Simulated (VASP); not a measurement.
Given:

```xyz
17
Lattice="5.4320 0.0000 0.0000 2.7160 4.7043 0.0000 0.0000 0.0000 20.4066" Properties=species:S:1:pos:R:3 pbc="T T T"
Ru     0.0000     1.5681     6.9954
Ru     2.7160     1.5681     6.9954
Ru     1.3580     3.9202     6.9954
Ru     4.0740     3.9202     6.9954
Ru     0.0000     0.0000     9.1340
Ru     2.7160     0.0000     9.1340
Ru     1.3580     2.3521     9.1340
Ru     4.0740     2.3521     9.1340
Ru     0.0000     1.5681    11.2726
Ru     2.7160     1.5681    11.2726
Ru     1.3580     3.9202    11.2726
Ru     4.0740     3.9202    11.2726
Ru     0.0000     0.0000    13.4112
Ru     2.7160     0.0000    13.4112
Ru     1.3580     2.3521    13.4112
Ru     4.0740     2.3521    13.4112
O      0.0000     0.0000    15.5298
```

The numbers are results of PBE GGA, VASP's PBE PAW potentials (set 64) (plane waves; VASP), not measurements. Numerical set-up: PREC = Normal, EDIFF = 1E-5, 400 eV cut-off, 6×6×1 Γ-centred mesh, first-order Methfessel-Paxton smearing of 0.10 eV, potentials Ru O.

The ions are relaxed. Give the cell that the relaxation ends in.

```xyz
17
Lattice="5.4320 0.0000 0.0000 2.7160 4.7043 0.0000 0.0000 0.0000 20.4066" Properties=species:S:1:pos:R:3 pbc="T T T"
Ru     5.4320     1.5635     7.0652
Ru     2.7160     1.5681     7.0901
Ru     6.7940     3.9225     7.0652
Ru     4.0701     3.9225     7.0652
Ru     0.0000     0.0000     9.1382
Ru     5.4320     4.6959     9.1434
Ru     6.7828     2.3563     9.1434
Ru     4.0813     2.3563     9.1434
Ru     5.4320     1.5392    11.2842
Ru     2.7160     1.5681    11.2629
Ru     6.8151     3.9347    11.2842
Ru     4.0490     3.9347    11.2842
Ru     0.0000     0.0000    13.5477
Ru     5.4320     4.6909    13.3292
Ru     6.7784     2.3588    13.3292
Ru     4.0856     2.3588    13.3292
O      0.0000     0.0000    15.2785
```

How much energy does the relaxation gain?

The energy (σ→0) changes by -84.7 meV/atom, in 20 ionic steps.

The cell is a thin slab with vacuum, built from Ru (hcp): (001) face, O adsorbed.
